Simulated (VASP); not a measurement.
A cell of CaGaSi (space group P-6m2) near equilibrium:

```xyz
3
Lattice="4.0995 0.0000 0.0000 -2.0498 3.5503 0.0000 0.0000 0.0000 4.2878" Properties=species:S:1:pos:R:3 pbc="T T T"
Ca     2.0498     1.1834     0.0000
Ga     0.0000     0.0000     2.1439
Si     0.0000     2.3669     2.1439
```

All values below come from PBEsol GGA, VASP's PBE PAW potentials (set 64) (plane waves; VASP).

| run | ΔE (meV/atom) | σxx | σyy | σzz | largest shear component, with its sign (GPa) |
|---|---|---|---|---|---|
| as it is | 0.0 | 0.14 | 0.14 | 0.22 | 0.00 |
| after one change | 76.8 | 13.15 | 13.15 | 6.96 | 0.00 |
Stress is in GPa, positive when the cell is compressed.

**Question.** Which change was made?
A) isotropic strain of -4.0 %
B) uniaxial strain of -1.0 % along y
C) isotropic strain of -1.0 %
D) uniaxial strain of -4.0 % along x with the ions relaxed

**Answer.** A, isotropic strain of -4.0 %

The structure comes from a computed database's CaGaSi entry (P-6m2); how it stands against other phases isn't given here. The electron count is odd and the run is not spin-polarised, which forces a metal.
